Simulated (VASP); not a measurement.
OSZICAR of a VASP run on Al31O47:

OSZICAR:
```
...
RMM:   4    -0.572362862421E+03    0.14814E-01   -0.88963E-02   456   0.578E-01    0.171E-01
RMM:   5    -0.572363059203E+03   -0.19678E-03   -0.10115E-02   458   0.205E-01    0.109E-01
RMM:   6    -0.572363220034E+03   -0.16083E-03   -0.30382E-03   469   0.985E-02    0.692E-02
RMM:   7    -0.572363214287E+03    0.57464E-05   -0.57948E-04   459   0.491E-02    0.283E-02
RMM:   8    -0.572363234287E+03   -0.20000E-04   -0.17110E-04   451   0.253E-02    0.185E-02
RMM:   9    -0.572363235979E+03   -0.16916E-05   -0.93342E-05   426   0.187E-02
   6 F= -.57236324E+03 E0= -.57236324E+03  d E =-.179765E+00
       N       E                     dE             d eps       ncg     rms          rms(c)
DAV:   1    -0.572384319232E+03   -0.21085E-01   -0.83146E+00   496   0.715E+00    0.522E-01
RMM:   2    -0.572399062893E+03   -0.14744E-01   -0.20400E-01   456   0.102E+00    0.266E-01
RMM:   3    -0.572397616786E+03    0.14461E-02   -0.13995E-02   456   0.285E-01    0.179E-01
RMM:   4    -0.572396417116E+03    0.11997E-02   -0.76436E-03   456   0.168E-01    0.526E-02
RMM:   5    -0.572396419506E+03   -0.23906E-05   -0.81701E-04   458   0.585E-02    0.322E-02
RMM:   6    -0.572396434803E+03   -0.15297E-04   -0.28941E-04   457   0.297E-02    0.225E-02
RMM:   7    -0.572396431254E+03    0.35487E-05   -0.53335E-05   366   0.147E-02
   7 F= -.57239643E+03 E0= -.57239643E+03  d E =-.212960E+00
       N       E                     dE             d eps       ncg     rms          rms(c)
DAV:   1    -0.572429772975E+03   -0.33338E-01   -0.25391E+01   464   0.125E+01    0.850E-01
RMM:   2    -0.572475745632E+03   -0.45973E-01   -0.55973E-01   456   0.174E+00    0.401E-01
RMM:   3    -0.572474040021E+03    0.17056E-02   -0.37875E-02   456   0.486E-01    0.268E-01
RMM:   4    -0.572471839628E+03    0.22004E-02   -0.14544E-02   456   0.249E-01    0.699E-02
RMM:   5    -0.572471897063E+03   -0.57435E-04   -0.15903E-03   459   0.859E-02    0.477E-02
RMM:   6    -0.572471926742E+03   -0.29680E-04   -0.54918E-04   464   0.434E-02    0.280E-02
RMM:   7    -0.572471926981E+03   -0.23853E-06   -0.11492E-04   449   0.214E-02    0.154E-02
RMM:   8    -0.572471930963E+03   -0.39825E-05   -0.33781E-05   321   0.115E-02
   8 F= -.57247193E+03 E0= -.57247193E+03  d E =-.754997E-01
       N       E                     dE             d eps       ncg     rms          rms(c)
DAV:   1    -0.572472239921E+03   -0.31294E-03   -0.41245E-01   528   0.160E+00    0.106E-01
RMM:   2    -0.572472990860E+03   -0.75094E-03   -0.91261E-03   456   0.223E-01    0.515E-02
RMM:   3    -0.572472963338E+03    0.27523E-04   -0.61704E-04   456   0.618E-02    0.349E-02
RMM:   4    -0.572472927068E+03    0.36270E-04   -0.24266E-04   454   0.321E-02    0.950E-03
RMM:   5    -0.572472927855E+03   -0.78688E-06   -0.27441E-05   307   0.110E-02
   9 F= -.57247293E+03 E0= -.57247293E+03  d E =-.764966E-01
       N       E                     dE             d eps       ncg     rms          rms(c)
DAV:   1    -0.572487141611E+03   -0.14215E-01   -0.95949E+00   464   0.770E+00    0.509E-01
RMM:   2    -0.572504180729E+03   -0.17039E-01   -0.20573E-01   456   0.106E+00    0.246E-01
RMM:   3    -0.572503847272E+03    0.33346E-03   -0.14229E-02   456   0.297E-01    0.168E-01
RMM:   4    -0.572503174320E+03    0.67295E-03   -0.55407E-03   456   0.155E-01    0.454E-02
RMM:   5    -0.572503203959E+03   -0.29639E-04   -0.67482E-04   463   0.536E-02    0.284E-02
RMM:   6    -0.572503224187E+03   -0.20228E-04   -0.22728E-04   466   0.274E-02    0.189E-02
RMM:   7    -0.572503222094E+03    0.20928E-05   -0.44836E-05   343   0.139E-02
  10 F= -.57250322E+03 E0= -.57250322E+03  d E =-.302942E-01
       N       E                     dE             d eps       ncg     rms          rms(c)
DAV:   1    -0.572503377591E+03   -0.15340E-03   -0.14923E-01   528   0.959E-01    0.645E-02
RMM:   2    -0.572503639284E+03   -0.26169E-03   -0.32499E-03   456   0.133E-01    0.306E-02
RMM:   3    -0.572503634521E+03    0.47631E-05   -0.23000E-04   456   0.375E-02    0.212E-02
RMM:   4    -0.572503624338E+03    0.10183E-04   -0.89007E-05   418   0.196E-02    0.588E-03
RMM:   5    -0.572503624893E+03   -0.55559E-06   -0.10578E-05   269   0.676E-03
  11 F= -.57250362E+03 E0= -.57250362E+03  d E =-.306970E-01
       N       E                     dE             d eps       ncg     rms          rms(c)
DAV:   1    -0.572507417093E+03   -0.37928E-02   -0.50281E+00   456   0.559E+00    0.365E-01
RMM:   2    -0.572516214812E+03   -0.87977E-02   -0.10595E-01   456   0.764E-01    0.171E-01
RMM:   3    -0.572515990890E+03    0.22392E-03   -0.72480E-03   456   0.213E-01    0.116E-01
RMM:   4    -0.572515621055E+03    0.36983E-03   -0.27512E-03   456   0.108E-01    0.301E-02
RMM:   5    -0.572515636422E+03   -0.15367E-04   -0.31830E-04   458   0.380E-02    0.188E-02
RMM:   6    -0.572515644336E+03   -0.79142E-05   -0.98066E-05   411   0.180E-02
  12 F= -.57251564E+03 E0= -.57251564E+03  d E =-.120194E-01
       N       E                     dE             d eps       ncg     rms          rms(c)
DAV:   1    -0.572515657732E+03   -0.21310E-04   -0.12459E-02   504   0.278E-01    0.182E-02
RMM:   2    -0.572515678560E+03   -0.20828E-04   -0.26425E-04   456   0.382E-02    0.970E-03
RMM:   3    -0.572515677892E+03    0.66799E-06   -0.20226E-05   276   0.109E-02    0.671E-03
RMM:   4    -0.572515677164E+03    0.72815E-06   -0.55484E-06   268   0.491E-03
  13 F= -.57251568E+03 E0= -.57251568E+03  d E =-.120523E-01
       N       E                     dE             d eps       ncg     rms          rms(c)
DAV:   1    -0.572517147437E+03   -0.14695E-02   -0.23918E+00   464   0.386E+00    0.252E-01
RMM:   2    -0.572521443639E+03   -0.42962E-02   -0.51330E-02   456   0.529E-01    0.116E-01
RMM:   3    -0.572521354435E+03    0.89204E-04   -0.35091E-03   456   0.147E-01    0.787E-02
RMM:   4    -0.572521178371E+03    0.17606E-03   -0.12927E-03   456   0.743E-02    0.201E-02
RMM:   5    -0.572521186839E+03   -0.84676E-05   -0.16380E-04   451   0.263E-02    0.125E-02
RMM:   6    -0.572521190603E+03   -0.37644E-05   -0.44588E-05   338   0.122E-02
  14 F= -.57252119E+03 E0= -.57252119E+03  d E =-.551344E-02
       N       E                     dE             d eps       ncg     rms          rms(c)
DAV:   1    -0.572521206541E+03   -0.19703E-04   -0.21596E-02   528   0.366E-01    0.236E-02
RMM:   2    -0.572521245032E+03   -0.38491E-04   -0.46468E-04   456   0.503E-02    0.115E-02
RMM:   3    -0.572521244193E+03    0.83938E-06   -0.33294E-05   317   0.141E-02    0.785E-03
RMM:   4    -0.572521242759E+03    0.14342E-05   -0.99987E-06   268   0.662E-03
  15 F= -.57252124E+03 E0= -.57252124E+03  d E =-.556559E-02
       N       E                     dE             d eps       ncg     rms          rms(c)
DAV:   1    -0.572521779585E+03   -0.53539E-03   -0.15521E+00   464   0.311E+00    0.193E-01
RMM:   2    -0.572524488160E+03   -0.27086E-02   -0.31506E-02   456   0.418E-01    0.872E-02
RMM:   3    -0.572524462242E+03    0.25918E-04   -0.21586E-03   456   0.117E-01    0.586E-02
RMM:   4    -0.572524369099E+03    0.93144E-04   -0.73161E-04   456   0.570E-02    0.150E-02
RMM:   5    -0.572524375055E+03   -0.59566E-05   -0.94034E-05   421   0.203E-02
  16 F= -.57252438E+03 E0= -.57252438E+03  d E =-.313230E-02
       N       E                     dE             d eps       ncg     rms          rms(c)
DAV:   1    -0.572524337378E+03    0.31721E-04   -0.10366E-01   520   0.804E-01    0.487E-02
RMM:   2    -0.572524524417E+03   -0.18704E-03   -0.21418E-03   456   0.109E-01    0.232E-02
RMM:   3    -0.572524524111E+03    0.30621E-06   -0.15170E-04   456   0.308E-02    0.161E-02
RMM:   4    -0.572524518303E+03    0.58080E-05   -0.52447E-05   401   0.153E-02
  17 F= -.57252452E+03 E0= -.57252452E+03  d E =-.327554E-02
       N       E                     dE             d eps       ncg     rms          rms(c)
DAV:   1    -0.572524349699E+03    0.17441E-03   -0.10426E+00   472   0.254E+00    0.160E-01
RMM:   2    -0.572526194041E+03   -0.18443E-02   -0.21372E-02   456   0.344E-01    0.732E-02
RMM:   3    -0.572526179646E+03    0.14394E-04   -0.14769E-03   456   0.962E-02    0.487E-02
RMM:   4    -0.572526119800E+03    0.59847E-04   -0.49616E-04   456   0.471E-02    0.126E-02
RMM:   5    -0.572526124027E+03   -0.42271E-05   -0.67380E-05   365   0.168E-02
  18 F= -.57252612E+03 E0= -.57252612E+03  d E =-.160572E-02
       N       E                     dE             d eps       ncg     rms          rms(c)
DAV:   1    -0.572526122505E+03   -0.27053E-05   -0.74032E-03   528   0.215E-01    0.135E-02
RMM:   2    -0.572526137250E+03   -0.14744E-04   -0.16373E-04   456   0.302E-02    0.730E-03
RMM:   3    -0.572526137471E+03   -0.22094E-06   -0.12908E-05   270   0.874E-03    0.516E-03
RMM:   4    -0.572526137140E+03    0.33017E-06   -0.34607E-06   266   0.410E-03
  19 F= -.57252614E+03 E0= -.57252614E+03  d E =-.161884E-02
       N       E                     dE             d eps       ncg     rms          rms(c)
DAV:   1    -0.572526051198E+03    0.86273E-04   -0.47015E-01   464   0.171E+00    0.104E-01
RMM:   2    -0.572526841981E+03   -0.79078E-03   -0.94747E-03   456   0.230E-01    0.492E-02
RMM:   3    -0.572526825669E+03    0.16313E-04   -0.65791E-04   456   0.642E-02    0.334E-02
RMM:   4    -0.572526792292E+03    0.33377E-04   -0.25705E-04   456   0.326E-02    0.865E-03
RMM:   5    -0.572526794312E+03   -0.20203E-05   -0.33507E-05   330   0.117E-02
  20 F= -.57252679E+03 E0= -.57252679E+03  d E =-.657172E-03
```

Problem. Which electronic solver shows in the log?

Solution. Each ionic step opens with blocked Davidson (DAV) and goes on with RMM-DIIS (RMM). The INCAR had ALGO = Fast.

Problem. Can the final energy be trusted as converged?

Solution. The run converged. It stopped with EDIFF = 1E-5, NELM = 100, NSW = 60 and EDIFFG = -0.03 after 20 ionic steps (PBE GGA, plane waves, VASP's PBE PAW potentials (set 64)).  The cell is charged, with a uniform compensating background. The supercell is sampled at Γ alone, which is coarse: total energies, pressure and levels can be off, energies of defects by several tenths of an eV.

The cell is a supercell with a defect, built from Al2O3 (corundum): vac_Al-vac_O, charge -1. The run is not spin-polarised, so no state with unpaired spins was tried.
